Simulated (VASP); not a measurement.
A convergence study with VASP on Rh (fcc): one setting is varied, all else stays as given below, so the limit is that of these other settings.

```yaml
crystal:
  lattice:
    - [0.00000, 1.90000, 1.90000]
    - [1.90000, 0.00000, 1.90000]
    - [1.90000, 1.90000, 0.00000]
  atoms:
    - { symbol: Rh, position: [0.00000, 0.00000, 0.00000] }
```

These are PBE GGA, VASP's PBE PAW potentials (set 64) (plane waves; VASP 6.6.1) values and carry that method's errors. The tightest run used: 550 eV cut-off, 26×26×26 Γ-centred mesh, tetrahedra with Blöchl corrections, potentials Rh_pv.

**Question.** The settings run are 3×3×3 mesh; 4×4×4 mesh; 5×5×5 mesh; 6×6×6 mesh; 7×7×7 mesh; 8×8×8 mesh; 9×9×9 mesh; 10×10×10 mesh; 11×11×11 mesh; 12×12×12 mesh; 13×13×13 mesh; 14×14×14 mesh; 15×15×15 mesh; 16×16×16 mesh; 17×17×17 mesh; 18×18×18 mesh; 19×19×19 mesh; 20×20×20 mesh; 21×21×21 mesh; 22×22×22 mesh; 23×23×23 mesh; 24×24×24 mesh; 25×25×25 mesh; 26×26×26 mesh. From which on does the energy per atom stay within 0.002 eV/atom of the tightest run?

**Answer.** From 15×15×15 mesh on: it is off by 0.0018 there and by no more than 0.002 in any finer run, while 14×14×14 mesh is off by 0.0040.
| setting | E (eV/atom) | pressure (GPa) | irreducible k-points | difference judged (eV/atom) |
|---|---|---|---|---|
| 3×3×3 mesh | -5.9483 | 28.87 | 4 | 1.3034 |
| 4×4×4 mesh | -7.4499 | 5.02 | 8 | 0.1983 |
| 5×5×5 mesh | -7.1865 | 7.53 | 10 | 0.0651 |
| 6×6×6 mesh | -7.1406 | 8.29 | 16 | 0.1110 |
| 7×7×7 mesh | -7.2916 | 5.46 | 20 | 0.0400 |
| 8×8×8 mesh | -7.2177 | 7.25 | 29 | 0.0340 |
| 9×9×9 mesh | -7.2280 | 6.37 | 35 | 0.0236 |
| 10×10×10 mesh | -7.2645 | 6.21 | 47 | 0.0129 |
| 11×11×11 mesh | -7.2369 | 6.56 | 56 | 0.0147 |
| 12×12×12 mesh | -7.2458 | 6.32 | 72 | 0.0059 |
| 13×13×13 mesh | -7.2542 | 6.26 | 84 | 0.0026 |
| 14×14×14 mesh | -7.2476 | 6.40 | 104 | 0.0040 |
| 15×15×15 mesh | -7.2499 | 6.33 | 120 | 0.0018 |
| 16×16×16 mesh | -7.2525 | 6.32 | 145 | 0.0008 |
| 17×17×17 mesh | -7.2510 | 6.34 | 165 | 0.0006 |
| 18×18×18 mesh | -7.2505 | 6.30 | 195 | 0.0011 |
| 19×19×19 mesh | -7.2521 | 6.32 | 220 | 0.0005 |
| 20×20×20 mesh | -7.2515 | 6.30 | 256 | 0.0001 |
| 21×21×21 mesh | -7.2510 | 6.31 | 286 | 0.0006 |
| 22×22×22 mesh | -7.2518 | 6.32 | 328 | 0.0002 |
| 23×23×23 mesh | -7.2514 | 6.31 | 364 | 0.0002 |
| 24×24×24 mesh | -7.2515 | 6.30 | 413 | 0.0001 |
| 25×25×25 mesh | -7.2518 | 6.32 | 455 | 0.0002 |
| 26×26×26 mesh | -7.2516 | 6.31 | 511 | 0.0000 |

The compound is Rh in the fcc structure. The cell was not relaxed at this level.
